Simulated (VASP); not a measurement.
Output of a VASP run:

OSZICAR:
```
...
DAV:   2    -0.443268047657E+02    0.23189E-01   -0.21753E-01  1507   0.267E+00    0.846E-01
DAV:   3    -0.443195326216E+02    0.72721E-02   -0.29111E-02  1448   0.978E-01    0.294E-01
DAV:   4    -0.443173696137E+02    0.21630E-02   -0.76055E-03  1425   0.503E-01    0.112E-01
DAV:   5    -0.443173397587E+02    0.29855E-04   -0.44969E-04  1338   0.119E-01    0.382E-02
DAV:   6    -0.443173330602E+02    0.66985E-05   -0.44893E-05  1547   0.347E-02    0.212E-02
DAV:   7    -0.443173331182E+02   -0.58000E-07   -0.14871E-06   908   0.765E-03
   7 F= -.32251096E+02 E0= -.32251078E+02  d E =-.106411E-01
       N       E                     dE             d eps       ncg     rms          rms(c)
DAV:   1    -0.443160329256E+02    0.13001E-02   -0.22165E-01  1248   0.314E+00    0.396E-01
DAV:   2    -0.443133560445E+02    0.26769E-02   -0.25574E-02  1521   0.918E-01    0.288E-01
DAV:   3    -0.443124997766E+02    0.85627E-03   -0.34470E-03  1441   0.335E-01    0.100E-01
DAV:   4    -0.443122496605E+02    0.25012E-03   -0.88096E-04  1425   0.171E-01    0.386E-02
DAV:   5    -0.443122465610E+02    0.30995E-05   -0.52720E-05  1332   0.411E-02    0.135E-02
DAV:   6    -0.443122457585E+02    0.80246E-06   -0.52995E-06  1301   0.121E-02
   8 F= -.32251865E+02 E0= -.32251817E+02  d E =-.114107E-01
       N       E                     dE             d eps       ncg     rms          rms(c)
DAV:   1    -0.443117998147E+02    0.44675E-03   -0.13755E-03  1240   0.248E-01    0.315E-02
DAV:   2    -0.443117831454E+02    0.16669E-04   -0.14983E-04  1489   0.708E-02    0.222E-02
DAV:   3    -0.443117781411E+02    0.50043E-05   -0.19361E-05  1443   0.257E-02    0.776E-03
DAV:   4    -0.443117766370E+02    0.15041E-05   -0.52521E-06  1200   0.132E-02    0.291E-03
DAV:   5    -0.443117766208E+02    0.16233E-07   -0.32915E-07   627   0.372E-03
   9 F= -.32251863E+02 E0= -.32251811E+02  d E =-.114083E-01
       N       E                     dE             d eps       ncg     rms          rms(c)
DAV:   1    -0.442857769218E+02    0.26000E-01   -0.76304E-02  1289   0.231E+00    0.727E-01
DAV:   2    -0.442835939547E+02    0.21830E-02   -0.24208E-02  1423   0.102E+00    0.178E-01
DAV:   3    -0.442828404099E+02    0.75354E-03   -0.69674E-03  1352   0.383E-01    0.113E-01
DAV:   4    -0.442826971444E+02    0.14327E-03   -0.76129E-04  1403   0.184E-01    0.309E-02
DAV:   5    -0.442826989131E+02   -0.17687E-05   -0.84413E-05  1598   0.522E-02    0.406E-02
DAV:   6    -0.442826969598E+02    0.19533E-05   -0.33160E-05  1392   0.280E-02    0.919E-03
DAV:   7    -0.442826966398E+02    0.31995E-06   -0.48294E-06  1116   0.157E-02
  10 F= -.32251573E+02 E0= -.32251503E+02  d E =0.289984E-03
       N       E                     dE             d eps       ncg     rms          rms(c)
DAV:   1    -0.443059801593E+02   -0.23283E-01   -0.41608E-02  1275   0.171E+00    0.534E-01
DAV:   2    -0.443047963548E+02    0.11838E-02   -0.13718E-02  1424   0.759E-01    0.133E-01
DAV:   3    -0.443043685754E+02    0.42778E-03   -0.39058E-03  1346   0.288E-01    0.852E-02
DAV:   4    -0.443042894475E+02    0.79128E-04   -0.42029E-04  1418   0.136E-01    0.218E-02
DAV:   5    -0.443042903017E+02   -0.85421E-06   -0.46187E-05  1592   0.385E-02    0.292E-02
DAV:   6    -0.443042893849E+02    0.91679E-06   -0.17623E-05  1246   0.206E-02    0.713E-03
DAV:   7    -0.443042891846E+02    0.20023E-06   -0.25729E-06   922   0.118E-02
  11 F= -.32251903E+02 E0= -.32251846E+02  d E =-.399951E-04
```

OUTCAR:
```
------------------------ aborting loop because EDIFF is reached ----------------------------------------
  FORCE on cell =-STRESS in cart. coord.  units (eV):
  Direction    XX          YY          ZZ          XY          YZ          ZX
  --------------------------------------------------------------------------------------
  Total       12.0474805     12.0474926     12.0604563      0.0000000      0.0000000      0.0000000
  in kB      199.9185938    199.9187952    200.1339173      0.0000000      0.0000000      0.0000000
  external PRESSURE =      -0.0095646 kB  Pullay stress =     200.0000000 kB
  volume of cell :       96.55
      direct lattice vectors                 reciprocal lattice vectors
     1.550018612 -2.684712340 -0.000000000     0.322576772 -0.186239692  0.000000000
     1.550018612  2.684712340  0.000000000     0.322576772  0.186239692  0.000000000
    -0.000000000  0.000000000 11.600827181    -0.000000000 -0.000000000  0.086200750
  FREE ENERGIE OF THE ION-ELECTRON SYSTEM (eV)
  ---------------------------------------------------
  free  energy   TOTEN  =       -44.3042891846 eV

  energy  without entropy=      -44.3041760685  energy(sigma->0) =      -44.30423263
  enthalpy is  TOTEN    =       -32.2519030288 eV   P V=       12.0523861558

 reached required accuracy - stopping structural energy minimisation
```
(Selected blocks of OUTCAR.)

POSCAR:
```
MoSe2
1
    1.5824019732    -2.7408014420     0.0000000000
    1.5824019732     2.7408014420     0.0000000000
    0.0000000000     0.0000000000    11.9047165912
Mo Se
2 4
Direct
  0.3333330000   0.6666670000   0.2500000000
  0.6666670000   0.3333330000   0.7500000000
  0.3333330000   0.6666670000   0.8904218008
  0.6666670000   0.3333330000   0.3904218008
  0.6666670000   0.3333330000   0.1095781992
  0.3333330000   0.6666670000   0.6095781992
```

**Question.** Write an INCAR and KPOINTS that could have produced this output.

**Answer.** One answer among several that fit: the input of the run itself, LDA (Ceperley-Alder, Perdew-Zunger), plane waves, VASP's LDA PAW potentials (set 64).

**KPOINTS**
```
K-points
0
gamma
8 8 2
0 0 0
```

INCAR:
```
ALGO=Normal
EDIFF=1E-6
EDIFFG=-0.02
ENCUT=500
IBRION=2
ISIF=3
ISMEAR=0
LASPH=T
LCHARG=F
LMAXMIX=4
LREAL=F
LWAVE=F
NELM=100
NSW=40
PREC=Accurate
PSTRESS=200
SIGMA=0.05
SYSTEM=MoSe2
```

POTCAR, in this order: Mo_sv Se (LDA.64 set). Program: vasp_std.

Energy and stress use the plane-wave basis of the starting cell.

The compound is MoSe2 in the 2H layered structure. This run relaxes it under an external pressure of 20 GPa. Symmetry was kept, so distortions that lower it aren't found.
